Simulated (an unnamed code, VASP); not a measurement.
# Cross-check of RbZnH3 between VASP and the unnamed code, part 3 of 3

One calculation is typed for both programs; each brings its own data sets. How far apart do they land? The cell is generated by rule, not measured, and may not be a known phase. The cell is taken from a series of runs on this material, whose earlier steps may have relaxed, scaled, displaced or heated it; both programs get it as it stands.

VASP 6.6.1 and the unnamed code.

So far: The starting structure; the unnamed code: zone-centre phonons, PBEsol; VASP: zone-centre phonons, PBEsol.

**3. VASP: zone-centre phonons, PBEsol (continued)**

Level of this step: PBEsol; plane waves and PAW (Rb_sv, Zn, H); invented cell (VASP).

Numbers of over 12 decimals in the logs are rounded to 6 here.

OUTCAR, selected parts (step 3):

```text
ion  position               nearest neighbor table
   1  0.500  0.500  0.000-   5 2.82   6 2.82   7 2.82   8 2.82   5 2.82   6 2.82   7 2.82   8 2.82
                             9 2.82  10 2.82  10 2.82   9 2.82   3 3.44   4 3.44   4 3.44   3 3.44
   2  0.000  0.000  0.000-   5 2.82   6 2.82   7 2.82   8 2.82   5 2.82   6 2.82   7 2.82   8 2.82
                             9 2.82  10 2.82   9 2.82  10 2.82   3 3.44   4 3.44   3 3.44   3 3.44
   3  0.000  0.500  0.500-   7 1.70   8 1.70   1 3.44   2 3.44   1 3.44   2 3.44   2 3.44   2 3.44
                             1 3.44   1 3.44
   4  0.500  0.000  0.500-   5 1.70   6 1.70   1 3.44   2 3.44   1 3.44   2 3.44   1 3.44   1 3.44
                             2 3.44   2 3.44
   5  0.287  0.213  0.500-   4 1.70   2 2.82   1 2.82   1 2.82   2 2.82
   6  0.713  0.787  0.500-   4 1.70   2 2.82   1 2.82   1 2.82   2 2.82
   7  0.213  0.713  0.500-   3 1.70   2 2.82   1 2.82   1 2.82   2 2.82
   8  0.787  0.287  0.500-   3 1.70   2 2.82   1 2.82   1 2.82   2 2.82
   9  0.000  0.500  0.000-   1 2.82   2 2.82   2 2.82   1 2.82
  10  0.500  0.000  0.000-   1 2.82   2 2.82   1 2.82   2 2.82

  LATTYP: Found a simple tetragonal cell.
 ALAT       =     5.6315236608
 C/A-ratio  =     0.6993343838

 Subroutine GETGRP returns: Found 16 space group operations
 (whereof  8 operations were pure point group operations)

The static configuration has the point symmetry C_4h.
 The point group associated with its full space group is D_4h.

 Found     50 irreducible k-points:

   k-points           NKPTS =     50   k-points in BZ     NKDIM =     50   number of bands    NBANDS=     34

   dimension x,y,z NGX =    42 NGY =   42 NGZ =   30
   dimension x,y,z NGXF=    84 NGYF=   84 NGZF=   60

   ENCUT  =  500.0 eV  36.75 Ry    6.06 a.u.  10.27 10.27  7.18*2*pi/ulx,y,z

   NELECT =      48.0000    total number of electrons

 k-points in reciprocal lattice and weights: Automatic mesh
   0.00000000  0.00000000  0.00000000       0.003
   0.16666667  0.00000000  0.00000000       0.014
   0.33333333  0.00000000  0.00000000       0.014
   0.50000000  0.00000000  0.00000000       0.007
   0.16666667  0.16666667  0.00000000       0.014
   0.33333333  0.16666667  0.00000000       0.028
   0.50000000  0.16666667  0.00000000       0.014
   0.33333333  0.33333333  0.00000000       0.014
   0.50000000  0.33333333  0.00000000       0.014
[...]
0.50000000  0.33333333  0.50000000       0.014
   0.50000000  0.50000000  0.50000000       0.003

 average (electrostatic) potential at core
       1 -37.4414       2 -37.4414       3 -38.0400       4 -38.0400       5 -34.2937
       6 -34.2937       7 -34.2937       8 -34.2937       9 -33.7543      10 -33.7543

   2 f  =   37.003486 THz   232.499757 2PiTHz 1234.303420 cm-1   153.034051 meV
             X         Y         Z           dx          dy          dz
      2.815762  2.815762  0.000000     0.003286    0.001159    0.000000
      0.000000  0.000000  0.000000     0.000488    0.003450    0.000000
      0.000000  2.815762  1.969159     0.087955    0.081832   -0.000000
      2.815762  0.000000  1.969159    -0.039181   -0.022261   -0.000000
      1.615708  1.200054  1.969159     0.136386    0.044380    0.000000
      4.015816  4.431470  1.969159     0.136386    0.044380   -0.000000
      1.200054  4.015816  1.969159    -0.470636   -0.452622    0.000000
      4.431470  1.615708  1.969159    -0.470636   -0.452622   -0.000000
      0.000000  2.815762  0.000000     0.192695    0.206211   -0.000000
      2.815762  0.000000  0.000000     0.047937    0.087689   -0.000000

   3 f  =   37.003486 THz   232.499757 2PiTHz 1234.303420 cm-1   153.034051 meV
             X         Y         Z           dx          dy          dz
      2.815762  2.815762  0.000000    -0.001159    0.003286   -0.000000
      0.000000  0.000000  0.000000    -0.003450    0.000488    0.000000
      0.000000  2.815762  1.969159     0.022261   -0.039181   -0.000000
      2.815762  0.000000  1.969159    -0.081832    0.087955   -0.000000
      1.615708  1.200054  1.969159     0.452622   -0.470636   -0.000000
      4.015816  4.431470  1.969159     0.452622   -0.470636    0.000000
      1.200054  4.015816  1.969159    -0.044380    0.136386   -0.000000
      4.431470  1.615708  1.969159    -0.044380    0.136386    0.000000
      0.000000  2.815762  0.000000    -0.087689    0.047937    0.000000
      2.815762  0.000000  0.000000    -0.206211    0.192695   -0.000000

   4 f  =   31.625418 THz   198.708364 2PiTHz 1054.910406 cm-1   130.792162 meV
             X         Y         Z           dx          dy          dz
      2.815762  2.815762  0.000000    -0.000000    0.000000   -0.000000
      0.000000  0.000000  0.000000    -0.000000   -0.000000   -0.000000
      0.000000  2.815762  1.969159    -0.000000   -0.000000    0.000000
      2.815762  0.000000  1.969159     0.000000    0.000000    0.000000
      1.615708  1.200054  1.969159    -0.353553    0.353553    0.000000
      4.015816  4.431470  1.969159     0.353553   -0.353553   -0.000000
      1.200054  4.015816  1.969159     0.353553    0.353553    0.000000
      4.431470  1.615708  1.969159    -0.353553   -0.353553   -0.000000
      0.000000  2.815762  0.000000    -0.000000    0.000000   -0.000000
      2.815762  0.000000  0.000000     0.000000   -0.000000    0.000000

   5 f  =   30.002229 THz   188.509564 2PiTHz 1000.766636 cm-1   124.079193 meV
             X         Y         Z           dx          dy          dz
      2.815762  2.815762  0.000000     0.000000    0.000000    0.007325
      0.000000  0.000000  0.000000     0.000000    0.000000    0.007325
      0.000000  2.815762  1.969159     0.000000    0.000000    0.019631
      2.815762  0.000000  1.969159     0.000000    0.000000    0.019631
      1.615708  1.200054  1.969159     0.000000   -0.000000   -0.358843
      4.015816  4.431470  1.969159     0.000000   -0.000000   -0.358843
      1.200054  4.015816  1.969159    -0.000000   -0.000000   -0.358843
      4.431470  1.615708  1.969159    -0.000000   -0.000000   -0.358843
      0.000000  2.815762  0.000000     0.000000    0.000000    0.491959
      2.815762  0.000000  0.000000    -0.000000   -0.000000    0.491959

   6 f  =   28.659207 THz   180.071106 2PiTHz  955.968232 cm-1   118.524902 meV
             X         Y         Z           dx          dy          dz
      2.815762  2.815762  0.000000     0.000000   -0.000000    0.000000
      0.000000  0.000000  0.000000     0.000000   -0.000000    0.000000
      0.000000  2.815762  1.969159    -0.000000    0.000000    0.014456
      2.815762  0.000000  1.969159     0.000000   -0.000000   -0.014456
      1.615708  1.200054  1.969159    -0.000000    0.000000    0.349935
      4.015816  4.431470  1.969159    -0.000000    0.000000    0.349935
      1.200054  4.015816  1.969159     0.000000   -0.000000   -0.349935
      4.431470  1.615708  1.969159     0.000000   -0.000000   -0.349935
      0.000000  2.815762  0.000000     0.000000   -0.000000    0.504858
      2.815762  0.000000  0.000000    -0.000000    0.000000   -0.504858

   7 f  =   25.022360 THz   157.220128 2PiTHz  834.656103 cm-1   103.484121 meV
             X         Y         Z           dx          dy          dz
      2.815762  2.815762  0.000000     0.000255   -0.006809    0.000000
      0.000000  0.000000  0.000000     0.006162    0.002906    0.000000
      0.000000  2.815762  1.969159    -0.032656    0.059541   -0.000000
      2.815762  0.000000  1.969159     0.043922   -0.066392   -0.000000
      1.615708  1.200054  1.969159    -0.019667    0.112775   -0.000000
      4.015816  4.431470  1.969159    -0.019667    0.112775    0.000000
      1.200054  4.015816  1.969159     0.174877   -0.207155    0.000000
      4.431470  1.615708  1.969159     0.174877   -0.207155   -0.000000
      0.000000  2.815762  0.000000     0.071018   -0.355079   -0.000000
      2.815762  0.000000  0.000000    -0.530847    0.634693    0.000000

   8 f  =   25.022360 THz   157.220128 2PiTHz  834.656103 cm-1   103.484121 meV
             X         Y         Z           dx          dy          dz
      2.815762  2.815762  0.000000    -0.006809   -0.000255    0.000000
      0.000000  0.000000  0.000000     0.002906   -0.006162   -0.000000
      0.000000  2.815762  1.969159    -0.066392   -0.043922   -0.000000
      2.815762  0.000000  1.969159     0.059541    0.032656    0.000000
      1.615708  1.200054  1.969159    -0.207155   -0.174877    0.000000
      4.015816  4.431470  1.969159    -0.207155   -0.174877   -0.000000
      1.200054  4.015816  1.969159     0.112775    0.019667   -0.000000
      4.431470  1.615708  1.969159     0.112775    0.019667    0.000000
      0.000000  2.815762  0.000000     0.634693    0.530847    0.000000
      2.815762  0.000000  0.000000    -0.355079   -0.071018   -0.000000

   9 f  =   24.446395 THz   153.601232 2PiTHz  815.443977 cm-1   101.102122 meV
             X         Y         Z           dx          dy          dz
      2.815762  2.815762  0.000000    -0.000000    0.000000   -0.000000
      0.000000  0.000000  0.000000    -0.000000    0.000000    0.000000
      0.000000  2.815762  1.969159     0.000000   -0.000000    0.000000
      2.815762  0.000000  1.969159    -0.000000    0.000000   -0.000000
      1.615708  1.200054  1.969159    -0.353553   -0.353553   -0.000000
      4.015816  4.431470  1.969159     0.353553    0.353553    0.000000
      1.200054  4.015816  1.969159    -0.353553    0.353553    0.000000
      4.431470  1.615708  1.969159     0.353553   -0.353553   -0.000000
      0.000000  2.815762  0.000000     0.000000    0.000000    0.000000
      2.815762  0.000000  0.000000     0.000000   -0.000000    0.000000
    [... 271 further lines ...]
      0.000000  2.815762  0.000000    -0.000000    0.000000    0.305224
      2.815762  0.000000  0.000000     0.000000   -0.000000    0.305224

 MACROSCOPIC STATIC DIELECTRIC TENSOR IONIC CONTRIBUTION
 ------------------------------------------------------
           4.281627    -0.000000    -0.000000
          -0.000000     4.281627    -0.000000
          -0.000000    -0.000000     0.312045
 ------------------------------------------------------

 ELASTIC MODULI CONTR FROM IONIC RELAXATION (kBar)
 Direction    XX          YY          ZZ          XY          YZ          ZX
 --------------------------------------------------------------------------------
 XX        -207.5973   -207.4846   -110.8410      0.0000      0.0000      0.0000
 YY        -207.4846   -207.5973   -110.8410     -0.0000      0.0000      0.0000
 ZZ        -110.8410   -110.8410    -59.1966     -0.0000      0.0000      0.0000
 XY          -0.0000     -0.0000     -0.0000   -141.9781     -0.0000      0.0000
 YZ           0.0000      0.0000      0.0000     -0.0000    -13.3583      0.0000
 ZX           0.0000      0.0000      0.0000      0.0000      0.0000    -13.3546
 --------------------------------------------------------------------------------

 PIEZOELECTRIC TENSOR IONIC CONTR  for field in x, y, z        (C/m^2)
          XX          YY          ZZ          XY          YZ          ZX
  --------------------------------------------------------------------------------
  x     0.00000     0.00000     0.00000     0.00000     0.00000     0.00000
  y    -0.00000    -0.00000    -0.00000     0.00000    -0.00000    -0.00000
  z     0.00000     0.00000     0.00000    -0.00000    -0.00000    -0.00000
```

The dielectric response converges more slowly with the mesh than energies do, so tensor and charges may still move on a finer one. With imaginary modes the cell is no minimum, so the ionic parts of its dielectric, piezoelectric and elastic tensors have no meaning.

**4. Side by side**

Known differences besides the potentials themselves: fixed occupations in the unnamed code, narrow Gaussian smearing in VASP; VASP's response is taken on the typed mesh, the unnamed code refines its own for the field response alone; the cutoff is 420 eV in the unnamed code and 500 eV in VASP; the unnamed code makes its cores anew for this functional, VASP keeps those of its PBE data sets. Total energies have different zeros and are not compared.

Compared:

```csv
quantity,unnamed code,VASP,difference
ε∞ xx,6.00,5.97,+0.52 %
ε∞ yy,6.00,5.97,+0.52 %
ε∞ zz,7.05,7.04,+0.19 %
Born charge of Rb1 (mean of the diagonal) (e),0.87,0.87,0.00
Born charge of Zn3 (mean of the diagonal) (e),2.39,2.39,0.00
Born charge of H5 (mean of the diagonal) (e),-1.04,-1.04,0.00
"optical mode 1 (imaginary, printed as negative) (cm⁻¹)",-183.1,-176.6,-6.5
"optical mode 2 (imaginary, printed as negative) (cm⁻¹)",-136.0,-131.9,-4.1
"optical mode 3 to 4 (imaginary, printed as negative) (cm⁻¹)",-76.2,-73.3,-2.9
optical mode 5 (cm⁻¹),100.0,100.6,-0.57 %
optical mode 6 to 7 (cm⁻¹),123.0,124.3,-1.06 %
optical mode 8 to 9 (cm⁻¹),152.0,153.5,-1.00 %
optical mode 10 (cm⁻¹),273.9,279.4,-1.95 %
optical mode 11 (cm⁻¹),386.1,392.0,-1.51 %
optical mode 12 (cm⁻¹),619.4,622.3,-0.47 %
optical mode 13 to 14 (cm⁻¹),636.2,638.8,-0.40 %
optical mode 15 to 16 (cm⁻¹),672.5,675.8,-0.48 %
optical mode 17 to 18 (cm⁻¹),786.2,790.1,-0.50 %
optical mode 19 (cm⁻¹),812.3,815.4,-0.39 %
optical mode 20 to 21 (cm⁻¹),830.0,834.7,-0.55 %
optical mode 22 (cm⁻¹),949.1,956.0,-0.72 %
optical mode 23 (cm⁻¹),994.1,1000.8,-0.66 %
optical mode 24 (cm⁻¹),1040.8,1054.9,-1.34 %
optical mode 25 to 26 (cm⁻¹),1226.2,1234.3,-0.65 %
optical mode 27 (cm⁻¹),1278.2,1291.1,-0.99 %
```

Modes are paired by rising frequency, not by their patterns, so a pair may set unlike modes beside each other; they are those without the splitting of longitudinal modes.

**5. Results**

```
r.m.s. difference of the optical zone-centre modes, each program's sorted by frequency (zone-centre phonons, PBEsol) : 5.7 cm⁻¹
difference in optical mode 10 (zone-centre phonons, PBEsol)                                                          : -2.0 %
```

The r.m.s. difference of the optical zone-centre modes, each program's sorted by frequency is 5.7 cm⁻¹ (zone-centre phonons, PBEsol). Among the rows given in per cent, the largest difference of the zone-centre phonons, PBEsol pair is in optical mode 10, -2.0 %. How closely two codes agree says nothing of how well the functional describes the real material.

Measured cost of the runs behind these results (PBEsol, RbZnH3, 10 atoms, k-mesh 6×6×8), on shared hosts:

| program | run | cutoff | hardware | wall time |
| --- | --- | --- | --- | --- |
| VASP | DFPT phonons and dielectric response | 500 eV | 2 MPI ranks of Intel Xeon Platinum 8488C (Sapphire Rapids) | not given |
| unnamed code | DFPT phonons | 420 eV | 4 threads of Arm Neoverse V2 | 3 min |

[Lines on the potential files, build, host, timing and source positions are cut from VASP's logs without a mark.]

[Logs are printed without paths, hosts, clocks, repeated set-up lines and the standing remarks that a program may print on its own settings, such as how far it seeks lower states.]

[Hosts, paths, dates, database ids (printed as entryN), source tags and the programs' standing remarks are cut or masked in the printed files.]

[VASP runs that did not converge can be left out without a line of their own.]
